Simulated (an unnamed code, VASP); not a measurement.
## V (V wire along [110], 23 atoms a period): VASP beside the unnamed code

One calculation is typed for both programs; each brings its own data sets. How far apart do they land? Of the first pair: The structure shown is the start of the unnamed-code relaxation below; VASP solves that cell, so the two are compared at the walk's first step.

Calculated with the unnamed code; plane waves, with VASP 6.6.1 beside it; PBE.

**1. The structure**

The cell holds 23 atoms: 23 V. Cell: a = 15.770 Å, b = 15.257 Å, c = 4.228 Å, α = 90.0°, β = 90.0°, γ = 90.0°. Vacuum lies along a and b. The structure's axis is c.

**2. The unnamed code: relaxation, PBE**

The unnamed code runs on its PAW soft_1 files.

The two programs are compared at the cell with which this relaxation starts, whose forces are those of its first step.

File input.yaml:

```yaml
crystal:
  lattice:
    - [15.77, 0.0, 0.0]
    - [0.0, 15.257, 0.0]
    - [0.0, 0.0, 4.2284985515]
  atoms:
    - { symbol: V, position: [0.310399493, 0.499999905, 0.0] }
    - { symbol: V, position: [0.405199746, 0.361424217, 0.0] }
    - { symbol: V, position: [0.5, 0.222848529, 0.0] }
    - { symbol: V, position: [0.5, 0.499999905, 0.0] }
    - { symbol: V, position: [0.594800254, 0.361424217, 0.0] }
    - { symbol: V, position: [0.689600507, 0.499999905, 0.0] }
    - { symbol: V, position: [0.215599239, 0.499999905, 0.5] }
    - { symbol: V, position: [0.310399493, 0.361424217, 0.5] }
    - { symbol: V, position: [0.310399493, 0.638575593, 0.5] }
    - { symbol: V, position: [0.405199746, 0.222848529, 0.5] }
    - { symbol: V, position: [0.405199746, 0.499999905, 0.5] }
    - { symbol: V, position: [0.405199746, 0.777151282, 0.5] }
    - { symbol: V, position: [0.5, 0.361424217, 0.5] }
    - { symbol: V, position: [0.5, 0.638575593, 0.5] }
    - { symbol: V, position: [0.594800254, 0.222848529, 0.5] }
    - { symbol: V, position: [0.594800254, 0.499999905, 0.5] }
    - { symbol: V, position: [0.594800254, 0.777151282, 0.5] }
    - { symbol: V, position: [0.689600507, 0.361424217, 0.5] }
    - { symbol: V, position: [0.689600507, 0.638575593, 0.5] }
    - { symbol: V, position: [0.784400761, 0.499999905, 0.5] }
    - { symbol: V, position: [0.405199746, 0.638575593, 0.0] }
    - { symbol: V, position: [0.5, 0.777151282, 0.0] }
    - { symbol: V, position: [0.594800254, 0.638575593, 0.0] }
kpoints:
  mp_grid: { grid: [1, 1, 19] }
scf:
  occupations: { method: fermi_dirac, width: 0.05 }
hamiltonian:
  xc: pbe
  pseudopotentials: { kind: paw, paw: { folder: soft_1 } }
relax:
  cell: { fix: [a, b, alpha, beta, gamma] }
  max_steps: 45
  f_tol: 0.03
```

Started as:

```bash
$ dft run input.yaml --threads 4 --pin off --max-ram 16384MiB --backend cpu --events-out ev --progress --plain --runs-dir out
```

Numbers of over 12 decimals in the logs are rounded to 6 here.

Output:

```text
Engine: dft, aarch64-unknown-linux-gnu
Pseudopotentials: kind: paw
Pseudopotential: V, paw, valence charge 13, recommended cutoff 420 eV (normal), soft_1/V.paw
Functional definition: PBE
  parameter kappa = 0.804
  parameter beta = 0.066725
  exchange = pbe_x(kappa = kappa, mu = beta*pi^2/3)
  correlation = pbe_c(beta = beta)
Crystal: 23 atoms, lattice volume = 1017.389 Å³
Basis set: ecut = 420 eV, 19829 PW (Γ), exchange–correlation on 216×216×60 points (8 copies of the dense FFT grid, shifted against one another)
Bands: 180, of which v1, the nominal top of the filled ones, is band 150 counted from 1 (149 counted from 0)
Symmetry: 8 space group operations
Space group: Pmmm (ITA 47), of the structure as read, at distance tolerance 1.0e-4 Å
k-points: 10 of 19
Non-local potential: V, projectors of the file, l = 0: 3, l = 1: 2, l = 2: 3, l = 3: 1
PAW form: soft (Blöchl's): semilocal exchange-correlation on the pseudo side does not see the compensation charge
PAW one-centre angular grid: V, 590 points (default); XC on 64 Gauss nodes
Initial density: superposition of atomic densities (neutral atoms: chi_scale 0, normalization atom)
Initial wavefunctions: pseudopotential atomic-orbital guess
Functional: x = pbe(κ = 0.804, μ = 0.219515), c = pbe(β = 0.066725)
SCF iter   1: F=—  HF=-67002.164462 eV  |F-HF|=—  |Δ(HF+E_count)|=         —  Δρ=8.90e-2  dr2=6.33e2  ethr=3.10e-3  ⟨swp⟩=10.8  Hψ=8754  notcnv=0
preconditioner: auto → LDOS  [metal: Δε(μ)=0.011 eV  Ē_g=3.242 eV  σ=0.050 eV  W_gap=0.05  n_scr=202 (ndim 8)  ℏωp=12.5 eV  f_vac=0.522  D(μ)=30.68/eV (n_scr^D=230)  β→1.0]
SCF iter   2: F=—  HF=-67017.426827 eV  |F-HF|=—  |Δ(HF+E_count)|=    1.53e1  Δρ=1.62e-1  dr2=1.69e3  ethr=3.10e-3  ⟨swp⟩=15.0  Hψ=14160  notcnv=0  defer=8  recentre
SCF iter   3: F=—  HF=-66967.186787 eV  |F-HF|=—  |Δ(HF+E_count)|=    5.02e1  Δρ=3.92e-2  dr2=1.13e2  ethr=3.10e-3  ⟨swp⟩=12.1  Hψ=9984  notcnv=0  defer=12
SCF iter   4: F=—  HF=-66961.542163 eV  |F-HF|=—  |Δ(HF+E_count)|=    5.64e0  Δρ=1.25e-2  dr2=2.66e0  ethr=3.10e-3  ⟨swp⟩=7.3  Hψ=4345  notcnv=0  defer=16
SCF iter   5: F=—  HF=-66961.282460 eV  |F-HF|=—  |Δ(HF+E_count)|=   2.60e-1  Δρ=5.25e-3  dr2=5.62e-1  ethr=8.89e-4  ⟨swp⟩=6.3  Hψ=4047  notcnv=0  defer=7
SCF iter   6: F=—  HF=-66961.281234 eV  |F-HF|=—  |Δ(HF+E_count)|=   1.23e-3  Δρ=3.08e-3  dr2=1.98e-1  ethr=1.88e-4  ⟨swp⟩=5.8  Hψ=2906  notcnv=0  defer=3
SCF iter   7: F=—  HF=-66961.275476 eV  |F-HF|=—  |Δ(HF+E_count)|=   5.76e-3  Δρ=8.02e-4  dr2=1.83e-2  ethr=6.63e-5  ⟨swp⟩=3.0  Hψ=2599  notcnv=0  defer=2
SCF iter   8: F=—  HF=-66961.276548 eV  |F-HF|=—  |Δ(HF+E_count)|=   1.07e-3  Δρ=3.93e-4  dr2=4.63e-3  ethr=6.11e-6  ⟨swp⟩=3.2  Hψ=2623  notcnv=0  defer=2
SCF iter   9: F=—  HF=-66961.276782 eV  |F-HF|=—  |Δ(HF+E_count)|=   2.34e-4  Δρ=1.55e-4  dr2=6.43e-4  ethr=1.55e-6  ⟨swp⟩=2.2  Hψ=2201  notcnv=0  defer=1
SCF iter  10: F=—  HF=-66961.276845 eV  |F-HF|=—  |Δ(HF+E_count)|=   6.34e-5  Δρ=6.82e-5  dr2=1.21e-4  ethr=2.15e-7  ⟨swp⟩=2.1  Hψ=2374  notcnv=0  defer=1
SCF iter  11: F=—  HF=-66961.276870 eV  |F-HF|=—  |Δ(HF+E_count)|=   2.48e-5  Δρ=1.90e-5  dr2=5.72e-6  ethr=4.05e-8  ⟨swp⟩=2.2  Hψ=2289  notcnv=0  defer=1
SCF iter  12: F=—  HF=-66961.277405 eV  |F-HF|=—  |Δ(HF+E_count)|=   5.35e-4  Δρ=1.21e-5  dr2=2.96e-6  ethr=1.91e-9  ⟨swp⟩=3.0  Hψ=2805  notcnv=0  defer=1
SCF iter  13: F=—  HF=-66961.277406 eV  |F-HF|=—  |Δ(HF+E_count)|=   5.99e-7  Δρ=4.39e-6  dr2=3.08e-7  ethr=9.91e-10  ⟨swp⟩=2.0  Hψ=2383  notcnv=0  defer=1
SCF iter  14: F=-66961.277406 eV  HF=-66961.277406 eV  |F-HF|=3.71e-9  |Δ(HF+E_count)|=   5.91e-9  Δρ=1.14e-6  dr2=1.87e-8  ethr=3.34e-11  ⟨swp⟩=5.3  Hψ=5750  notcnv=0
SCF 1 converged in 14 iterations: F = -66961.277406 eV  dr2 = 1.87e-8
  greatest PAW one-centre occupation: 1.000 electrons in one spin orbital (limit 2), on the V atom at site 15 (counted from 0), in its partial waves of l = 0
relax step   1: F+E_penalty+E_count = -66961.27740564 eV  Δ(F+E_penalty+E_count) = +0.000e0 eV  max|allowed force component| = 2.256e0 eV/Å  Δτ_max = 0.0000 Å  P = -4.500 GPa  Ω = 1017.389 Å³  fix = [a, b, alpha, beta, gamma]  reactions: a -4.208, b -4.244 GPa  (14 SCF iters, dr2 threshold 1.00e-7 eV, accepted)
[...]
relax step   8: F+E_penalty+E_count = -66964.04278862 eV  Δ(F+E_penalty+E_count) = -3.854e-3 eV  max|allowed force component| = 2.789e-2 eV/Å  Δτ_max = 0.0160 Å  P = -0.052 GPa  Ω = 959.932 Å³  energy of the carried Pulay correction = +1.523e-2 eV  fix = [a, b, alpha, beta, gamma]  reactions: a -0.065, b -0.054 GPa  (8 SCF iters, dr2 threshold 3.24e-7 eV, accepted)
[...]
relax step   9: F+E_penalty+E_count = -66964.02613811 eV  Δ(F+E_penalty+E_count) = +1.665e-2 eV  max|allowed force component| = 2.819e-2 eV/Å  Δτ_max = 0.0000 Å  P = -0.043 GPa  Ω = 959.932 Å³  fix = [a, b, alpha, beta, gamma]  reactions: a -0.053, b -0.046 GPa  stress off target by 3.18e-2 GPa on what of the cell is left free  SCF on the basis re-selected at this cell (its energy is not comparable with the rows above)  (9 SCF iters)
basis re-selected at this cell: Δ(F+E_penalty+E_count) = +1.665e-2 eV, ΔP = +0.008 GPa vs the last step (what re-selecting the basis moved, of the pressure what is left beyond the Pulay correction that the steps carried, after the strain that the cell walked since its last selection, with what the two solves' SCF thresholds leave and, on support functions, any second-order correction that the steps lacked; it is no measure of the basis error at this ecutwfc). The dense FFT grid was sized anew with the basis: this SCF ran on 108×108×27 points, the steps before it on 108×108×30, so part of this shift can come from that change (see relax.cell in the input reference). [rest of the remark cut]
SCF converged after 9 iterations
Free energy (F): -66964.026138 eV
Harris-Foulkes:  -66964.026138 eV  (|F-HF|=7.28e-11)
Internal energy: -66963.753386 eV  (E = F + TS)
E sigma→0 (E₀):  -66963.889762 eV
Entropy (-TS):   -0.272752 eV (-11.859 meV/atom)
Fermi energy:    3.147150 eV
--- Per-component energies (eV) ---
  E_band       = -7342.658248
  E_kinetic    = 6803.459607
  E_local      = -197946.150402  (includes V_loc(G=0)·N_el)
  E_nonlocal   = 1926.880555
  E_hartree    = 95056.223478
  E_xc         = -2628.753496
  E_vxc        = -3323.886295  (∫ρ·V_xc dr)
  E_paw        = -25906.966138  (= ΣΔE_a)
  E_vpaw       = -4915.433569  (= ΣTr[D̂ρ^β])
  E_aug_tail   = 0.024418  (compensation charges beyond the density's cutoff)
  E_ewald      = 55731.528592
  E_smearing   = -0.272752  (= −TS)
  E_closure    = 0.000000  (closes the sum)
  Σ components = -66964.026138   (vs F -66964.026138, Δ=0.00e0)
--- Forces (eV/Å), atoms counted from 1 ---
  atom   1  V      0.01387803    -0.00000000     0.00000000
  atom   2  V      0.01242910     0.02193594     0.00000000
  atom   3  V      0.00000000    -0.00817419    -0.00000000
  atom   4  V      0.00000000     0.00000000     0.00000000
  atom   5  V     -0.01242910     0.02193594    -0.00000000
  atom   6  V     -0.01387803     0.00000000    -0.00000000
  atom   7  V     -0.01668593     0.00000000    -0.00000000
  atom   8  V      0.01249737     0.00628381     0.00000000
  atom   9  V      0.01249737    -0.00628381     0.00000000
  atom  10  V      0.01121401    -0.01192830     0.00000000
  atom  11  V      0.01899625    -0.00000000     0.00000000
  atom  12  V      0.01121401     0.01192830     0.00000000
  atom  13  V     -0.00000000     0.02819197     0.00000000
  atom  14  V      0.00000000    -0.02819197    -0.00000000
  atom  15  V     -0.01121401    -0.01192830    -0.00000000
  atom  16  V     -0.01899625     0.00000000    -0.00000000
  atom  17  V     -0.01121401     0.01192830    -0.00000000
  atom  18  V     -0.01249737     0.00628381    -0.00000000
  atom  19  V     -0.01249737    -0.00628381    -0.00000000
  atom  20  V      0.01668593    -0.00000000     0.00000000
  atom  21  V      0.01242910    -0.02193594     0.00000000
  atom  22  V     -0.00000000     0.00817419     0.00000000
  atom  23  V     -0.01242910    -0.02193594    -0.00000000
  max |Σ_I F_I| component: 6.94e-18 eV/Å
--- Stress (GPa, compression-positive) ---
       -0.052714       0.000000      -0.000000
        0.000000      -0.045555       0.000000
       -0.000000       0.000000      -0.031840
  P = ⅓ Tr σ = -0.0434 GPa (-0.434 kbar)
--- Relaxed structure (8 steps of the walk, 7 accepted, 1 SCFs on fresh bases) ---
  F+E_penalty+E_count = -66964.02613811 eV   max|allowed force component| = 2.819e-2 eV/Å   (the final SCF, on the basis selected at the relaxed cell)
  cell:  # Å, volume = 959.9318 Å³
    - [15.77, 0, 0]
    - [0, 15.257, 0]
    - [0, 0, 3.989693]
  atoms:
    - { symbol: V, position: [0.311501, 0.5, -2.280009446650456e-19] }
    - { symbol: V, position: [0.403633, 0.357182, 3.242931089773969e-19] }
    - { symbol: V, position: [0.5, 0.224729, 0] }
    - { symbol: V, position: [0.5, 0.5, 0] }
    - { symbol: V, position: [0.596367, 0.357182, -3.242931089773505e-19] }
    - { symbol: V, position: [0.688499, 0.5, 2.280009446650456e-19] }
    - { symbol: V, position: [0.228308, 0.5, 0.5] }
    - { symbol: V, position: [0.304369, 0.370809, 0.5] }
    - { symbol: V, position: [0.304369, 0.629191, 0.5] }
    - { symbol: V, position: [0.412995, 0.232793, 0.5] }
    - { symbol: V, position: [0.402554, 0.5, 0.5] }
    - { symbol: V, position: [0.412995, 0.767207, 0.5] }
    - { symbol: V, position: [0.5, 0.363894, 0.5] }
    - { symbol: V, position: [0.5, 0.636106, 0.5] }
    - { symbol: V, position: [0.587005, 0.232793, 0.5] }
    - { symbol: V, position: [0.597446, 0.5, 0.5] }
    - { symbol: V, position: [0.587005, 0.767207, 0.5] }
    - { symbol: V, position: [0.695631, 0.370809, 0.5] }
    - { symbol: V, position: [0.695631, 0.629191, 0.5] }
    - { symbol: V, position: [0.771692, 0.5, 0.5] }
    - { symbol: V, position: [0.403633, 0.642818, 3.242931089773505e-19] }
    - { symbol: V, position: [0.5, 0.775271, 0] }
    - { symbol: V, position: [0.596367, 0.642818, -3.2429310897739687e-19] }
```

It took 9.8 min on 4 threads of Arm Neoverse V1, shared host; peak memory 4.6 GiB.

The column dr2 measures how far the density is from self-consistency, as an energy; F and HF (Harris–Foulkes) agree once it is small.

(Part 1 of 2 ends here.)

[Lines on the potential files, build, host, timing and source positions are cut from VASP's logs without a mark.]

[Logs are printed without paths, hosts, clocks, repeated set-up lines and the standing remarks that a program may print on its own settings, such as how far it seeks lower states.]

[Hosts, paths, dates, database ids (printed as entryN), source tags and the programs' standing remarks are cut or masked in the printed files.]

[VASP runs that did not converge can be left out without a line of their own.]
